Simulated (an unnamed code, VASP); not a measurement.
# W (111) in two plane-wave programs, part 2 of 2

One calculation is typed for both programs; each brings its own data sets. How far apart do they land? The cell is taken from a series of runs on this material, whose earlier steps may have relaxed, scaled, displaced or heated it; both programs get it as it stands.

VASP 6.6.1 and the unnamed code.

So far: Set-up; VASP: single point, PBE, spin-orbit coupling.

**3. The unnamed code: single point, PBE, spin-orbit coupling**

Level of this step: the unnamed code beside VASP: Kohn-Sham DFT, plane waves, PBE, spin-orbit coupling (unnamed code).

The unnamed code runs on its fully relativistic PAW (standard-fr) files.

The same cell, functional, mesh and smearing now go to the unnamed code, which takes its cutoff from its data sets.

File input.yaml:

```yaml
crystal:
  lattice:
    - [4.4689148571, 0.0, 0.0]
    - [2.2344574285, 3.8701937936, 0.0]
    - [0.0, 0.0, 27.1221342532]
  atoms:
    - { symbol: W, position: [0.6666666667, 0.6666666667, 0.331832293] }
    - { symbol: W, position: [0.0, 0.0, 0.3654658344] }
    - { symbol: W, position: [0.3333333333, 0.3333333333, 0.3990993758] }
    - { symbol: W, position: [0.6666666667, 0.6666666667, 0.4327329172] }
    - { symbol: W, position: [0.0, 0.0, 0.4663664586] }
    - { symbol: W, position: [0.3333333333, 0.3333333333, 0.5] }
    - { symbol: W, position: [0.6666666667, 0.6666666667, 0.5336335414] }
    - { symbol: W, position: [0.0, 0.0, 0.5672670828] }
    - { symbol: W, position: [0.3333333333, 0.3333333333, 0.6009006242] }
    - { symbol: W, position: [0.6666666667, 0.6666666667, 0.6345341656] }
    - { symbol: W, position: [0.0, 0.0, 0.668167707] }
kpoints:
  mp_grid: { grid: [11, 11, 1] }
hamiltonian:
  xc: pbe
  pseudopotentials: { kind: paw_fr }
scf:
  occupations: { method: fermi_dirac, width: 0.1 }
  convergence: { dr2_threshold: 1.0e-09 }
efield:
  axis: 3
  dipole_correction: true
  ramp_position: 0.97
  ramp_width: 0.06
magnetization:
  noncollinear: true
  spin_orbit: true
output:
  write_potential: true
  write_density: true
  volumetric_format: npy
```

On the command line:

```bash
> dft run input.yaml --threads 4 --pin off --max-ram 6144MiB --backend cpu --events-out ev --progress --plain --runs-dir out
```

Numbers of over 12 decimals in the logs are rounded to 6 here.

Log:

```text
Engine: dft, x86_64-unknown-linux-gnu
Pseudopotentials: kind: paw_fr
Pseudopotential: W, paw_fr, valence charge 14, recommended cutoff 420 eV (normal), W.paw#standard-fr
Functional definition: PBE
  parameter kappa = 0.804
  parameter beta = 0.066725
  exchange = pbe_x(kappa = kappa, mu = beta*pi^2/3)
  correlation = pbe_c(beta = beta)
non-collinear run that drives no moment, with spin-orbit: no starting moment large enough to seed its density (crystal.atoms[].spin), no starting occupations that ask for one, no magnetisation constraint and no magnetic field, so the semilocal B_xc is pinned to zero
Crystal: 11 atoms, lattice volume = 469.093 Å³
Basis set: ecut = 420 eV, 9205 PW (Γ)
Bands: 186, of which v1, the nominal top of the filled ones, is band 154 counted from 1 (153 counted from 0)
Symmetry: 6 space group operations + 6 with time reversal
k-points: 16 of 121 (time reversal used)
Projection manifold: j_resolved (fully-relativistic pseudo-atomic orbitals)
Non-local potential: W, projectors of the file, l = 0: 3, l = 1: 4, l = 2: 4, l = 3: 2
PAW form: soft (Blöchl's): semilocal exchange-correlation on the pseudo side does not see the compensation charge
PAW one-centre angular grid: W, 590 points (default); XC on 64 Gauss nodes
Initial density: superposition of atomic densities (neutral atoms: chi_scale 0, normalization atom)
Initial wavefunctions: pseudopotential atomic-orbital guess
Functional: x = pbe(κ = 0.804, μ = 0.219515), c = pbe(β = 0.066725)
SCF iter   1: F=—  HF=-114501.960821 eV  |F-HF|=—  |Δ(HF+E_count)|=         —  Δρ=4.49e-2  dr2=6.92e1  dr2_m=0.00e0 (ungated)  ethr=3.10e-3  |M|=0.00e0 ∫|m|=0.00e0 μB  |m|>n=0.0e0 m-floor=0.0e0 τ_xc=0.0e0  β_m=1.00  p=0.000 e·Å  D=2.01e-13 V/Å  ΔV_dip=-0.00 eV  dr2_dipole=3.83e-9  V_vac-E_F(+/−)=6.99/6.99 eV  ⟨swp⟩=9.9  Hψ=17005  notcnv=0
efield: sawtooth ramp at fractional position 0.9700 (set: `efield.ramp_position`, or a place that a band, a saddle search or an elastic batch's reference lends), width 0.0600; the density the first Hamiltonian is built on has a dipole p = 0.000 e·Å; the dipole correction subtracts the counter field D = 2.01e-13 V/Å, which shifts the + side's vacuum level by -0.00 eV against the − side's; the planar-averaged density in the ramp window peaks in size at 5.1e-6 e/Å³
preconditioner: auto → LDOS  [metal: Δε(μ)=0.016 eV  Ē_g=5.057 eV  σ=0.100 eV  W_gap=0.04  n_scr=96 (ndim 8)  ℏωp=13.9 eV  f_vac=0.541  D(μ)=8.09/eV (n_scr^D=56)  β→1.0]
spin=Noncollinear: LDOS preconditioning applied to the charge; magnetization (m_x, m_y, m_z) channels mix plain (no charge-response kernel on spin).
SCF iter   2: F=—  HF=-114499.969830 eV  |F-HF|=—  |Δ(HF+E_count)|=    1.99e0  Δρ=4.53e-2  dr2=5.75e1  dr2_m=0.00e0 (ungated)  ethr=3.10e-3  |M|=0.00e0 ∫|m|=0.00e0 μB  |m|>n=0.0e0 m-floor=0.0e0 τ_xc=0.0e0  β_m=0.77  p=0.000 e·Å  D=7.50e-5 V/Å  ΔV_dip=-0.00 eV  dr2_dipole=5.17e-6  V_vac-E_F(+/−)=3.01/3.01 eV  ⟨swp⟩=7.2  Hψ=9805  notcnv=0
SCF iter   3: F=—  HF=-114496.347729 eV  |F-HF|=—  |Δ(HF+E_count)|=    3.62e0  Δρ=1.39e-2  dr2=3.56e0  dr2_m=0.00e0 (ungated)  ethr=3.10e-3  |M|=0.00e0 ∫|m|=0.00e0 μB  |m|>n=0.0e0 m-floor=0.0e0 τ_xc=0.0e0  β_m=0.66  p=0.000 e·Å  D=1.90e-5 V/Å  ΔV_dip=-0.00 eV  dr2_dipole=2.38e-7  V_vac-E_F(+/−)=4.98/4.98 eV  ⟨swp⟩=4.8  Hψ=7244  notcnv=0  defer=8
SCF iter   4: F=—  HF=-114495.991228 eV  |F-HF|=—  |Δ(HF+E_count)|=   3.57e-1  Δρ=3.82e-3  dr2=4.05e-1  dr2_m=0.00e0 (ungated)  ethr=2.31e-3  |M|=0.00e0 ∫|m|=0.00e0 μB  |m|>n=0.0e0 m-floor=0.0e0 τ_xc=0.0e0  β_m=0.76  p=0.000 e·Å  D=8.49e-6 V/Å  ΔV_dip=-0.00 eV  dr2_dipole=2.38e-10  V_vac-E_F(+/−)=4.53/4.53 eV  ⟨swp⟩=2.9  Hψ=4516  notcnv=0  defer=6
SCF iter   5: F=—  HF=-114495.943597 eV  |F-HF|=—  |Δ(HF+E_count)|=   4.76e-2  Δρ=2.52e-3  dr2=6.56e-2  dr2_m=0.00e0 (ungated)  ethr=2.63e-4  |M|=0.00e0 ∫|m|=0.00e0 μB  |m|>n=0.0e0 m-floor=0.0e0 τ_xc=0.0e0  β_m=0.67  p=0.000 e·Å  D=3.15e-6 V/Å  ΔV_dip=-0.00 eV  dr2_dipole=1.08e-9  V_vac-E_F(+/−)=4.09/4.09 eV  ⟨swp⟩=3.2  Hψ=4709  notcnv=0  defer=4
SCF iter   6: F=—  HF=-114495.937810 eV  |F-HF|=—  |Δ(HF+E_count)|=   5.79e-3  Δρ=6.29e-4  dr2=3.93e-3  dr2_m=0.00e0 (ungated)  ethr=4.26e-5  |M|=0.00e0 ∫|m|=0.00e0 μB  |m|>n=0.0e0 m-floor=0.0e0 τ_xc=0.0e0  β_m=0.69  p=-0.000 e·Å  D=-6.61e-7 V/Å  ΔV_dip=0.00 eV  dr2_dipole=4.07e-10  V_vac-E_F(+/−)=4.04/4.04 eV  ⟨swp⟩=2.1  Hψ=4129  notcnv=0  defer=4
SCF iter   7: F=—  HF=-114495.937945 eV  |F-HF|=—  |Δ(HF+E_count)|=   1.35e-4  Δρ=3.00e-4  dr2=1.05e-3  dr2_m=0.00e0 (ungated)  ethr=2.55e-6  |M|=0.00e0 ∫|m|=0.00e0 μB  |m|>n=0.0e0 m-floor=0.0e0 τ_xc=0.0e0  β_m=0.60  p=-0.000 e·Å  D=-1.91e-7 V/Å  ΔV_dip=0.00 eV  dr2_dipole=1.27e-10  V_vac-E_F(+/−)=4.02/4.02 eV  ⟨swp⟩=3.1  Hψ=5013  notcnv=0  defer=2
[...]
site 6: m = (+0.0000, +0.0000, +0.0000) μB, |m| = 0.0000 μB  (R = 1.13 Å)
  site 7: m = (+0.0000, +0.0000, +0.0000) μB, |m| = 0.0000 μB  (R = 1.13 Å)
  site 8: m = (+0.0000, +0.0000, +0.0000) μB, |m| = 0.0000 μB  (R = 1.13 Å)
  site 9: m = (+0.0000, +0.0000, +0.0000) μB, |m| = 0.0000 μB  (R = 1.13 Å)
  site 10: m = (+0.0000, +0.0000, +0.0000) μB, |m| = 0.0000 μB  (R = 1.13 Å)
Free energy (F): -114495.938804 eV
Harris-Foulkes:  -114495.938804 eV  (|F-HF|=1.46e-11)
Internal energy: -114495.697352 eV  (E = F + TS)
E sigma→0 (E₀):  -114495.818078 eV
Entropy (-TS):   -0.241451 eV (-21.950 meV/atom)
Fermi energy:    5.906580 eV
Dipole field:    D = -0.000000 V/Å  (p = -0.000000 e·Å, saw-weighted, corrected)
Work function:   Φ+ = 3.9900 eV   Φ− = 3.9900 eV
Levels:          The Fermi level and band energies are counted from a zero that moves with the ramp; work functions are not
--- Per-component energies (eV) ---
  E_band       = -3461.604791
  E_kinetic    = 4926.431259
  E_local      = -228420.588850  (includes V_loc(G=0)·N_el)
  E_nonlocal   = -37.798131
  E_hartree    = 112019.829004
  E_xc         = -2919.665514
  E_vxc        = -2607.871276  (∫ρ·V_xc dr)
  E_paw        = -94415.853858  (= ΣΔE_a)
  E_vpaw       = -1361.434961  (= ΣTr[D̂ρ^β])
  E_aug_tail   = -0.000658  (compensation charges beyond the density's cutoff)
  E_efield     = 0.000000  (sawtooth field / dipole correction)
  E_vefield    = 0.000000  (∫n·V_field dr)
  E_ewald      = 94351.949394
  E_smearing   = -0.241451  (= −TS)
  E_closure    = 0.000000  (closes the sum)
  Σ components = -114495.938804   (vs F -114495.938804, Δ=0.00e0)
--- Band table (eV; the first three rows and the last of 16) ---
  k-point 0: bands = [... 150 lower, 5.1900, 5.1900, 5.3401, 5.3401, 6.0779, 6.0779, 6.4364, 6.4364, ... 28 higher]
  k-point 1: bands = [... 150 lower, 5.2259, 5.2259, 5.4251, 5.4251, 6.1141, 6.1141, 6.4590, 6.4590, ... 28 higher]
  k-point 2: bands = [... 150 lower, 5.4254, 5.4254, 5.6498, 5.6498, 6.2393, 6.2393, 6.4589, 6.4589, ... 28 higher]
  k-point 15: bands = [... 150 lower, 5.1899, 5.1899, 5.4054, 5.4054, 6.1499, 6.1499, 6.3001, 6.3001, ... 28 higher]
```

Run time: 5.5 min. Hardware: 4 threads of Intel Xeon 6975P-C (Granite Rapids), shared host.

In the SCF lines HF is the Harris–Foulkes energy and dr2 the Hartree energy of the density residual, in eV; the loop may stop once dr2 is under the threshold and the program's other checks hold. Hψ counts applications of the Hamiltonian.

**4. Comparison**

Known differences besides the potentials themselves: spin-orbit coupling enters by fully relativistic files in the unnamed code and inside the spheres in VASP; the data sets hold 154 valence electrons in the unnamed code (on its fully relativistic PAW (standard-fr) files) and 66 in VASP; the cutoff is 420 eV in the unnamed code and 520 eV in VASP. Total energies have different zeros and are not compared.

Both answers:

```tsv
quantity	unnamed code	VASP	difference
work function, lower of the two faces (eV)	3.99	4.00	-0.01
work function, higher of the two faces (eV)	3.99	4.00	-0.01
```

Where the cell holds vacuum, a pressure given here is an average over it and none of the material.

**5. Summary of results**

| Quantity | Value |
| --- | --- |
| difference in work function, lower of the two faces (single point, PBE, spin-orbit coupling) | -0.0088 eV |

**Reading.** The difference in work function, lower of the two faces is -0.0088 eV (single point, PBE, spin-orbit coupling). The data sets hold unlike numbers of valence electrons (154 in the unnamed code and 66 in VASP), so part of the differences may come from the potentials. Such differences can come from data sets, numerical settings and the points named under the comparisons, not from the functional's error against experiment.

[Lines on the potential files, build, host, timing and source positions are cut from VASP's logs without a mark.]

[Logs are printed without paths, hosts, clocks, repeated set-up lines and the standing remarks that a program may print on its own settings, such as how far it seeks lower states.]

[Hosts, paths, dates, database ids (printed as entryN), source tags and the programs' standing remarks are cut or masked in the printed files.]

[VASP runs that did not converge can be left out without a line of their own.]
